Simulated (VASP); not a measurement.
A convergence study with VASP on RuAl (CsCl type): one setting is varied, all else stays as given below, so the limit is that of these other settings. The cell's lengths are 1 % over those of the tabulated start and one atom is moved, so it is off equilibrium.

```
AlRu
1.0
    3.01990     0.00000     0.00000
    0.00000     3.01990     0.00000
    0.00000     0.00000     3.01990
Al Ru
1 1
Direct
  0.50000   0.50000   0.50000
  0.02007   0.00000   0.00000
```

Method: PBE GGA, VASP's PBE PAW potentials (set 64) (plane waves; VASP 6.6.1). The tightest run used: 1000 eV cut-off, 14×14×14 Γ-centred mesh, first-order Methfessel-Paxton smearing of 0.10 eV, potentials Al Ru_pv.

```json
[
 {"setting": "ENCUT = 150", "E (eV/atom)": "-4.9170", "pressure (GPa)": "-345.79", "largest force (eV/Å)": "0.416", "plane waves": "136"},
 {"setting": "ENCUT = 250", "E (eV/atom)": "-7.1061", "pressure (GPa)": "-5.51", "largest force (eV/Å)": "0.424", "plane waves": "280"},
 {"setting": "ENCUT = 350", "E (eV/atom)": "-7.1160", "pressure (GPa)": "-3.83", "largest force (eV/Å)": "0.425", "plane waves": "437"},
 {"setting": "ENCUT = 450", "E (eV/atom)": "-7.1177", "pressure (GPa)": "-2.98", "largest force (eV/Å)": "0.423", "plane waves": "624"}
]
```

**Question.** These are the cheaper rows. Estimate the results at ENCUT = 1000, and how far the last row shown lies from them.

**Answer.** 
```
quantity              tightest run  last row shown is off by
--------------------  ------------  ------------------------
E (eV/atom)                -7.1179                    0.0002
pressure (GPa)               -2.88                     -0.11
largest force (eV/Å)         0.422                     0.001
```

Left out are rungs that failed or repeat a setting and relaxations that didn't move; long series are thinned to 24 rows.

The compound is RuAl in the CsCl type structure. The cell was not relaxed at this level, it is distorted from the ideal structure. The electron count is odd and the run is not spin-polarised, which forces a metal.
